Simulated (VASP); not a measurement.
Calculation: PBE GGA, VASP's PBE PAW potentials (set 64) (plane waves; VASP).

VASP ran on this input.

**INCAR**
```
! general
SYSTEM   =  Pb32SbTe31
PREC     =  Normal
ENCUT    =  400
LREAL    =  Auto
LASPH    =  .True.
ISYM     =  0

! electronic loop
EDIFF    =  1E-5
NELM     =  100
NELMIN   =  4
ALGO     =  Fast
LMAXMIX  =  4

! smearing
ISMEAR   =  0
SIGMA    =  0.05

! functional
GGA      =  PE

! spin
ISPIN    =  2
MAGMOM   =  64*0.0156
NUPDOWN  =  1

! ions
IBRION   =  2
NSW      =  120
ISIF     =  2
EDIFFG   =  -0.03

! output
LWAVE    =  .False.
LCHARG   =  .False.
LORBIT   =  10
```

### KPOINTS
```
K-points
0
G
 1 1 1
```

**POSCAR**
```
Pb32SbTe31
1.0
 13.1200611136   0.0000000000   0.0000000000
  0.0000000000  13.1200611136   0.0000000000
  0.0000000000   0.0000000000  13.1200611136
Te Pb Sb
31 32 1
Cartesian
  9.8095595981   3.2987740846   3.2724380666
 13.0501359636   6.5837085266   3.2716421328
 13.0907241938   3.3038220308   6.5489350353
  3.2451806738   3.3135347149   3.2727044169
  9.7976072919   9.8659506270   3.2723525093
 13.0719354069   0.0326633342   3.2716080443
  6.5309023890   3.3024954299   6.5536839700
  9.8055920916   6.5801078649   6.5547962887
 13.0890199280   9.8565237070   6.5477939442
  9.8084674671   3.3020964738   9.8322446403
 13.0711416695   6.5824625931   9.8273382754
 13.0908195937   3.3041982682  13.1161858411
  3.2462339353   9.8622340666   3.2724595966
  6.5285861078   0.0339222132   3.2707963323
  3.2461620072   6.5813134424   6.5407671989
  6.5308247458   9.8628366474   6.5426558632
  9.8070434472   0.0199671848   6.5494922915
  3.2555398123   3.3056896085   9.8324593160
  6.5298969948   6.5806730141   9.8242630682
  9.8055599684   9.8566070679   9.8322306215
 13.0840783581   0.0244418880   9.8305583648
  6.5309037561   3.3087499257  13.1089112514
  9.8006331073   6.5801088449  13.1075718768
 13.0889542320   9.8565328727  13.1166729208
  3.2547539849   0.0216030938   6.5474852764
  3.2546540271   9.8564695802   9.8321982924
  6.5266525782   0.0328176746   9.8268734106
  3.2457630668   6.5803260043  13.1176293431
  6.5296347890   9.8593718374  13.1174288213
  9.8068857558   0.0199994694  13.1155057864
  3.2548529653   0.0217940864  13.1174332716
  6.5845036823  13.0876076164   0.1315053587
  9.8333660578   3.2946621079   0.0382415158
  9.7483447162  13.0978751375   3.2875653252
  0.0333639179  13.0968304749   0.1158570172
  3.3268308249   3.2892624247   0.0294315312
  6.6115787836   6.5223362171   0.1681438391
  9.8319252101   9.7939703506   0.0365212776
  3.4448399848  13.0851474882   3.2878344438
  6.6025493096   3.4230918330   3.2911247820
  9.7032759720   6.5279595239   3.2920868301
  6.5833058850  13.0927207102   6.4463833082
  9.8336603329   3.2941544127   6.5360068668
  9.7654838247  13.0982725455   9.8486272408
  0.0482870874   6.5439348724   0.1336987626
  3.3243458709   9.8037980793   0.0266866753
  0.0410926074   3.3840118167   3.2872212922
  3.4770799805   6.5214837241   3.2941290254
  6.6138137899   9.6564168918   3.2929281501
  0.0335430776  13.0981297060   6.4614532571
  3.3321678848   3.2957364913   6.5368716822
  6.6091907711   6.5268312734   6.4033693204
  9.8326032864   9.7924758917   6.5356305835
  3.4208153699  13.0977283621   9.8494479216
  6.5830072711   3.3853618697   9.8494147947
  9.7411371267   6.5435357168   9.8529738554
  0.0480760171   9.6932795481   3.2875879323
  0.0425812200   6.5439181522   6.4441453748
  3.3264105199   9.8023395838   6.5431199985
  0.0328560849   3.3657363247   9.8488012141
  3.4434956994   6.5446840528   9.8508148994
  6.5840877882   9.6891543739   9.8511987767
  0.0332065939   9.7106362882   9.8494510284
  6.5553624981   6.5650763184   3.2816907797
```

POTCAR, in this order: Te Pb Sb (PBE.64 set). Program: vasp_gam.

What VASP printed:

OSZICAR:
```
...
RMM:   3    -0.226151159561E+03   -0.60200E-02   -0.67279E-02   873   0.344E-01    0.287E-01
RMM:   4    -0.226151487161E+03   -0.32760E-03   -0.84003E-03   884   0.137E-01    0.156E-01
RMM:   5    -0.226151437205E+03    0.49957E-04   -0.19044E-03   814   0.702E-02    0.774E-02
RMM:   6    -0.226151489789E+03   -0.52585E-04   -0.58225E-04   885   0.351E-02    0.445E-02
RMM:   7    -0.226151498810E+03   -0.90212E-05   -0.89875E-05   714   0.158E-02
  15 F= -.22615150E+03 E0= -.22613914E+03  d E =-.953560E-01  mag=     1.0000
       N       E                     dE             d eps       ncg     rms          rms(c)
DAV:   1    -0.226017999768E+03    0.13349E+00   -0.17232E+01   768   0.662E+00    0.320E+00
RMM:   2    -0.226125332556E+03   -0.10733E+00   -0.12312E+00   770   0.173E+00    0.836E-01
RMM:   3    -0.226150571217E+03   -0.25239E-01   -0.27931E-01   878   0.694E-01    0.593E-01
RMM:   4    -0.226151928640E+03   -0.13574E-02   -0.34154E-02   883   0.276E-01    0.329E-01
RMM:   5    -0.226151659861E+03    0.26878E-03   -0.80054E-03   814   0.144E-01    0.158E-01
RMM:   6    -0.226151879593E+03   -0.21973E-03   -0.24394E-03   879   0.721E-02    0.888E-02
RMM:   7    -0.226151922154E+03   -0.42561E-04   -0.41076E-04   952   0.325E-02    0.516E-02
RMM:   8    -0.226151933630E+03   -0.11476E-04   -0.89596E-05   699   0.149E-02    0.141E-02
RMM:   9    -0.226151935174E+03   -0.15445E-05   -0.19007E-05   473   0.730E-03
  16 F= -.22615194E+03 E0= -.22613921E+03  d E =-.957923E-01  mag=     1.0000
       N       E                     dE             d eps       ncg     rms          rms(c)
DAV:   1    -0.226138259205E+03    0.13674E-01   -0.45245E+00   768   0.340E+00    0.159E+00
RMM:   2    -0.226166624238E+03   -0.28365E-01   -0.32416E-01   774   0.884E-01    0.434E-01
RMM:   3    -0.226172884622E+03   -0.62604E-02   -0.70432E-02   874   0.351E-01    0.298E-01
RMM:   4    -0.226173186195E+03   -0.30157E-03   -0.85513E-03   888   0.140E-01    0.165E-01
RMM:   5    -0.226173114437E+03    0.71758E-04   -0.19610E-03   813   0.716E-02    0.791E-02
RMM:   6    -0.226173165792E+03   -0.51355E-04   -0.59121E-04   882   0.357E-02    0.451E-02
RMM:   7    -0.226173174102E+03   -0.83096E-05   -0.93855E-05   734   0.160E-02
  17 F= -.22617317E+03 E0= -.22616052E+03  d E =-.117031E+00  mag=     1.0000
       N       E                     dE             d eps       ncg     rms          rms(c)
DAV:   1    -0.226201023316E+03   -0.27858E-01   -0.21280E+00   800   0.235E+00    0.991E-01
RMM:   2    -0.226214167498E+03   -0.13144E-01   -0.14440E-01   770   0.603E-01    0.258E-01
RMM:   3    -0.226217269549E+03   -0.31021E-02   -0.33083E-02   870   0.240E-01    0.180E-01
RMM:   4    -0.226217442716E+03   -0.17317E-03   -0.40000E-03   880   0.977E-02    0.911E-02
RMM:   5    -0.226217440429E+03    0.22876E-05   -0.87430E-04   816   0.483E-02    0.420E-02
RMM:   6    -0.226217468484E+03   -0.28056E-04   -0.27170E-04   885   0.241E-02    0.265E-02
RMM:   7    -0.226217473768E+03   -0.52831E-05   -0.38761E-05   546   0.110E-02
  18 F= -.22621747E+03 E0= -.22620460E+03  d E =-.442997E-01  mag=     1.0000
       N       E                     dE             d eps       ncg     rms          rms(c)
DAV:   1    -0.226135058638E+03    0.82410E-01   -0.19158E+01   768   0.705E+00    0.313E+00
RMM:   2    -0.226254149977E+03   -0.11909E+00   -0.13148E+00   772   0.182E+00    0.784E-01
RMM:   3    -0.226281986846E+03   -0.27837E-01   -0.29850E-01   870   0.721E-01    0.566E-01
RMM:   4    -0.226283547609E+03   -0.15608E-02   -0.35863E-02   872   0.294E-01    0.300E-01
RMM:   5    -0.226283411665E+03    0.13594E-03   -0.82096E-03   814   0.149E-01    0.136E-01
RMM:   6    -0.226283667815E+03   -0.25615E-03   -0.25608E-03   881   0.751E-02    0.815E-02
RMM:   7    -0.226283719272E+03   -0.51457E-04   -0.42916E-04   960   0.341E-02    0.538E-02
RMM:   8    -0.226283735832E+03   -0.16561E-04   -0.95654E-05   703   0.156E-02    0.143E-02
RMM:   9    -0.226283736783E+03   -0.95125E-06   -0.20829E-05   478   0.779E-03
  19 F= -.22628374E+03 E0= -.22627035E+03  d E =-.110563E+00  mag=     1.0000
       N       E                     dE             d eps       ncg     rms          rms(c)
DAV:   1    -0.226293609688E+03   -0.98739E-02   -0.41605E+00   800   0.328E+00    0.142E+00
RMM:   2    -0.226319229313E+03   -0.25620E-01   -0.28381E-01   774   0.836E-01    0.388E-01
RMM:   3    -0.226325219800E+03   -0.59905E-02   -0.65121E-02   877   0.333E-01    0.251E-01
RMM:   4    -0.226325562871E+03   -0.34307E-03   -0.77217E-03   878   0.134E-01    0.144E-01
RMM:   5    -0.226325513845E+03    0.49027E-04   -0.17468E-03   812   0.685E-02    0.683E-02
RMM:   6    -0.226325564815E+03   -0.50970E-04   -0.54369E-04   870   0.348E-02    0.392E-02
RMM:   7    -0.226325575729E+03   -0.10914E-04   -0.92187E-05   705   0.159E-02    0.241E-02
RMM:   8    -0.226325578996E+03   -0.32670E-05   -0.20591E-05   469   0.781E-03
  20 F= -.22632558E+03 E0= -.22631068E+03  d E =-.418422E-01  mag=     1.0000
       N       E                     dE             d eps       ncg     rms          rms(c)
DAV:   1    -0.226317497182E+03    0.80785E-02   -0.23715E+00   832   0.248E+00    0.109E+00
RMM:   2    -0.226332334650E+03   -0.14837E-01   -0.16367E-01   777   0.633E-01    0.300E-01
RMM:   3    -0.226335726324E+03   -0.33917E-02   -0.37436E-02   877   0.251E-01    0.189E-01
RMM:   4    -0.226335907824E+03   -0.18150E-03   -0.42796E-03   877   0.101E-01    0.110E-01
RMM:   5    -0.226335877817E+03    0.30007E-04   -0.99916E-04   811   0.520E-02    0.496E-02
RMM:   6    -0.226335908399E+03   -0.30582E-04   -0.30848E-04   876   0.264E-02    0.299E-02
RMM:   7    -0.226335914670E+03   -0.62704E-05   -0.47708E-05   566   0.120E-02
  21 F= -.22633591E+03 E0= -.22631980E+03  d E =-.521779E-01  mag=     1.0000
       N       E                     dE             d eps       ncg     rms          rms(c)
DAV:   1    -0.226341287448E+03   -0.53790E-02   -0.96426E-01   848   0.158E+00    0.732E-01
RMM:   2    -0.226347086650E+03   -0.57992E-02   -0.66773E-02   770   0.405E-01    0.200E-01
RMM:   3    -0.226348443179E+03   -0.13565E-02   -0.15169E-02   877   0.162E-01    0.152E-01
RMM:   4    -0.226348519364E+03   -0.76184E-04   -0.18066E-03   884   0.646E-02    0.863E-02
RMM:   5    -0.226348481068E+03    0.38296E-04   -0.43108E-04   803   0.343E-02    0.399E-02
RMM:   6    -0.226348489574E+03   -0.85066E-05   -0.13478E-04   836   0.175E-02    0.218E-02
RMM:   7    -0.226348490020E+03   -0.44530E-06   -0.19429E-05   459   0.804E-03
  22 F= -.22634849E+03 E0= -.22633169E+03  d E =-.125754E-01  mag=     1.0000
       N       E                     dE             d eps       ncg     rms          rms(c)
DAV:   1    -0.226348499516E+03   -0.99415E-05   -0.24502E-01   848   0.794E-01    0.368E-01
RMM:   2    -0.226349981363E+03   -0.14818E-02   -0.17050E-02   770   0.205E-01    0.100E-01
RMM:   3    -0.226350332539E+03   -0.35118E-03   -0.39453E-03   876   0.823E-02    0.764E-02
RMM:   4    -0.226350351944E+03   -0.19405E-04   -0.47642E-04   884   0.330E-02    0.435E-02
RMM:   5    -0.226350339918E+03    0.12026E-04   -0.11292E-04   798   0.175E-02    0.206E-02
RMM:   6    -0.226350340444E+03   -0.52649E-06   -0.28057E-05   483   0.897E-03
  23 F= -.22635034E+03 E0= -.22633329E+03  d E =-.144258E-01  mag=     1.0000
       N       E                     dE             d eps       ncg     rms          rms(c)
DAV:   1    -0.226351633123E+03   -0.12932E-02   -0.30008E-01   800   0.875E-01    0.390E-01
RMM:   2    -0.226353478314E+03   -0.18452E-02   -0.20985E-02   772   0.227E-01    0.101E-01
RMM:   3    -0.226353932250E+03   -0.45394E-03   -0.48778E-03   879   0.921E-02    0.827E-02
RMM:   4    -0.226353957949E+03   -0.25699E-04   -0.57029E-04   879   0.367E-02    0.470E-02
RMM:   5    -0.226353952226E+03    0.57235E-05   -0.13995E-04   812   0.192E-02    0.209E-02
RMM:   6    -0.226353955344E+03   -0.31183E-05   -0.32840E-05   512   0.983E-03
  24 F= -.22635396E+03 E0= -.22633657E+03  d E =-.361490E-02  mag=     1.0000
```

OUTCAR:
```
------------------------ aborting loop because EDIFF is reached ----------------------------------------
  FORCE on cell =-STRESS in cart. coord.  units (eV):
  Direction    XX          YY          ZZ          XY          YZ          ZX
  --------------------------------------------------------------------------------------
  Total       41.3481432     43.9010982     40.5458185     -4.6498454     -4.8834243      5.1750257
  in kB       29.3331714     31.1442870     28.7639868     -3.2986901     -3.4643955      3.6712632
  external PRESSURE =      29.7471484 kB  Pullay stress =       0.0000000 kB
  volume of cell :     2258.43
      direct lattice vectors                 reciprocal lattice vectors
    13.120061114  0.000000000  0.000000000     0.076219157  0.000000000  0.000000000
     0.000000000 13.120061114  0.000000000     0.000000000  0.076219157  0.000000000
     0.000000000  0.000000000 13.120061114     0.000000000  0.000000000  0.076219157
  FREE ENERGIE OF THE ION-ELECTRON SYSTEM (eV)
  ---------------------------------------------------
  free  energy   TOTEN  =      -226.3539553441 eV

  energy  without entropy=     -226.3191903703  energy(sigma->0) =     -226.33657286

 total charge

# of ion       s       p       d       tot
------------------------------------------
    1        1.366   2.030   0.018   3.415
    2        1.367   2.023   0.016   3.406
    3        1.365   2.032   0.017   3.414
    4        1.367   2.026   0.016   3.409
    5        1.367   2.025   0.017   3.409
    6        1.366   2.025   0.015   3.407
    7        1.366   2.031   0.018   3.415
    8        1.366   2.030   0.018   3.414
    9        1.366   2.029   0.016   3.411
   10        1.365   2.031   0.017   3.414
   11        1.366   2.026   0.016   3.407
   12        1.365   2.030   0.016   3.411
   13        1.367   2.020   0.016   3.403
   14        1.366   2.023   0.016   3.406
   15        1.367   2.025   0.016   3.408
   16        1.367   2.025   0.016   3.408
   17        1.365   2.032   0.017   3.414
   18        1.366   2.029   0.016   3.410
   19        1.366   2.024   0.016   3.406
   20        1.366   2.029   0.016   3.411
   21        1.367   2.025   0.015   3.407
   22        1.367   2.027   0.017   3.410
   23        1.367   2.027   0.017   3.410
   24        1.365   2.028   0.016   3.410
   25        1.365   2.029   0.016   3.411
   26        1.366   2.027   0.016   3.408
   27        1.366   2.026   0.016   3.407
   28        1.367   2.022   0.016   3.405
   29        1.367   2.022   0.016   3.405
   30        1.365   2.030   0.017   3.412
   31        1.365   2.028   0.016   3.410
   32        1.793   1.064   0.108   2.965
   33        1.796   1.063   0.112   2.972
   34        1.793   1.073   0.114   2.979
   35        1.794   1.059   0.109   2.963
   36        1.795   1.060   0.110   2.965
   37        1.781   1.125   0.105   3.010
   38        1.796   1.059   0.110   2.965
   39        1.791   1.065   0.107   2.962
   40        1.784   1.100   0.120   3.003
   41        1.782   1.104   0.119   3.006
   42        1.795   1.065   0.112   2.972
   43        1.797   1.071   0.113   2.981
   44        1.792   1.070   0.114   2.976
   45        1.793   1.062   0.108   2.964
   46        1.797   1.055   0.109   2.960
   47        1.793   1.072   0.114   2.979
   48        1.775   1.131   0.105   3.011
   49        1.776   1.128   0.104   3.008
   50        1.794   1.064   0.112   2.970
   51        1.796   1.060   0.112   2.967
   52        1.787   1.090   0.117   2.994
   53        1.795   1.063   0.112   2.970
   54        1.792   1.062   0.109   2.963
   55        1.794   1.072   0.113   2.979
   56        1.794   1.073   0.113   2.980
   57        1.791   1.066   0.108   2.964
   58        1.795   1.064   0.111   2.971
   59        1.796   1.059   0.109   2.963
   60        1.792   1.069   0.114   2.974
   61        1.791   1.068   0.107   2.965
   62        1.791   1.067   0.107   2.965
   63        1.792   1.064   0.109   2.964
   64        1.147   1.305   0.017   2.469
--------------------------------------------------
tot        100.815  98.506   4.073 203.394

 magnetization (x)

# of ion       s       p       d       tot
------------------------------------------
    1        0.000   0.010   0.000   0.010
    2        0.000   0.015   0.000   0.015
    3        0.000   0.007   0.000   0.007
    4        0.001   0.011   0.000   0.011
    5        0.001   0.011   0.000   0.012
    6        0.000   0.009   0.000   0.009
    7        0.000   0.008   0.000   0.008
    8        0.000   0.008   0.000   0.008
    9        0.000   0.011   0.000   0.012
   10        0.000   0.007   0.000   0.007
   11        0.000   0.009   0.000   0.010
   12        0.000   0.011   0.000   0.011
   13        0.001   0.012   0.000   0.013
   14        0.000   0.013   0.000   0.013
   15        0.001   0.012   0.000   0.013
   16        0.001   0.012   0.000   0.013
   17        0.000   0.007   0.000   0.008
...
```
(Selected blocks of OUTCAR.)

### CONTCAR
```
Pb32SbTe31
   1.00000000000000
    13.1200611136000003    0.0000000000000000    0.0000000000000000
     0.0000000000000000   13.1200611136000003    0.0000000000000000
     0.0000000000000000    0.0000000000000000   13.1200611136000003
  Te              Pb              Sb
    31    32     1
Direct
     0.7450977890822680    0.2554578275010629    0.2404609095361069
     0.9801753368418405    0.5088394936407840    0.2415353160309157
     0.9909522957908364    0.2576513259286864    0.4921748096601540
     0.2397290477272220    0.2592306967732858    0.2410573903844470
     0.7417841632148894    0.7609787544875911    0.2416041612987239
     0.9864231798263811    0.0140747042870662    0.2420592833998606
     0.4914369353589261    0.2550467000025253    0.4940206263479987
     0.7449120572616147    0.5094866499786928    0.4946713337602692
     0.9903758159163316    0.7602871133397204    0.4908496284300198
     0.7423356805938586    0.2580786301597887    0.7410273882255055
     0.9856171027783867    0.5087997206064711    0.7375508389398759
     0.9911298589498473    0.2592400754722023    0.9907719111499684
     0.2413657857947508    0.7587788265239856    0.2412611179604036
     0.4917805982155921    0.0202994126618406    0.2414305946746614
     0.2405054891761464    0.5085794397685213    0.4908252493016784
     0.4919628444528922    0.7598518224092879    0.4911098609013023
     0.7424665185149972    0.0096217502408974    0.4926891758144035
     0.2399468206567174    0.2592773079139800    0.7403530621879372
     0.4924181730611004    0.5080525962054994    0.7328510336137636
     0.7412429702841491    0.7605823000232728    0.7407332333881934
     0.9873965678760138    0.0125945872641151    0.7398624415126810
     0.4919906831379635    0.2574926008222554    0.9907778690110154
     0.7426307191806788    0.5085114454944513    0.9913060420334581
     0.9907416456627929    0.7598820367663958    0.9904174728948361
     0.2401954901900017    0.0097060838426745    0.4907636946352125
     0.2402025385242732    0.7599897538351787    0.7409765470372911
     0.4918985183673467    0.0142397938966194    0.7377065212337922
     0.2409431490064312    0.5081418087564404    0.9914901232582898
     0.4923017529983846    0.7596315588093746    0.9913520736790068
     0.7415257759167075    0.0091029069617721    0.9911483579977154
     0.2400026236878046    0.0091131558754016    0.9904743108098796
     0.5094110435263796    0.9921793323414895    0.0111965217807873
     0.7591234375490801    0.2405580153715249    0.0078582057272410
     0.7533365262196009    0.9923918057987614    0.2605611463413446
     0.0075820734434659    0.9914181564529998    0.0111612190583501
     0.2598994687419848    0.2405784102888947    0.0094386733219246
     0.5118454348865080    0.4878684146492173    0.0180811765020149
     0.7584445960190463    0.7400968351130566    0.0098756829033921
     0.2622124888949776    0.9912290284257045    0.2588770925666871
     0.5135171633500367    0.2547167013157577    0.2625536758370527
     0.7451030105374674    0.4861527683571751    0.2632843993971477
     0.5099632145651073    0.9913773517896892    0.5045119815351782
     0.7594322690583802    0.2405816424007023    0.5092961864325837
     0.7552699918796695    0.9919711259662745    0.7591130433625844
     0.0076411055719452    0.4906694668467034    0.0110595301514263
     0.2601647414516817    0.7398122350289358    0.0086010728968836
     0.0076494361261853    0.2457960295399430    0.2594181703842064
     0.2709040561414918    0.4895638242302370    0.2597688637146369
     0.5104353161443729    0.7292098927572834    0.2596351167511853
     0.0080863116342329    0.9913764002135664    0.5074258474448123
     0.2588210095316890    0.2410959405058176    0.5081081574200328
     0.5135232192659817    0.4855537074844055    0.4959895198674856
     0.7584329165666145    0.7412264876769636    0.5086608744026048
     0.2614656976271296    0.9915798623281391    0.7585287185844384
     0.5097861407365272    0.2461307204707294    0.7586737289159100
     0.7528631473482882    0.4898301982095600    0.7592229901085679
     0.0077147341046920    0.7374272168068199    0.2590105518944534
     0.0081608496660446    0.4893738093021671    0.5043848605740073
     0.2604073525041733    0.7395856516035765    0.5085265090820493
     0.0076833782819545    0.2435347696328279    0.7585934372858394
     0.2624639356114560    0.4903419372782490    0.7590772546011920
     0.5091141737474674    0.7371080074840912    0.7586693850883968
     0.0075393717111068    0.7381218044678548    0.7583910042485372
     0.4984514598081274    0.5022935695110278    0.2466090232076963
```

The supercell is sampled at Γ alone, which is coarse: total energies, pressure and levels can be off, energies of defects by several tenths of an eV. The relaxed positions are affected too: the whole Pb sublattice has slid against the Te sublattice, a polar distortion that PbTe's cubic rock-salt phase doesn't have and that such coarse sampling can cause or exaggerate. They shouldn't be read as the local relaxation around Sb alone.

The cell is a supercell with a defect, built from PbTe (rock salt): Sb_Te.
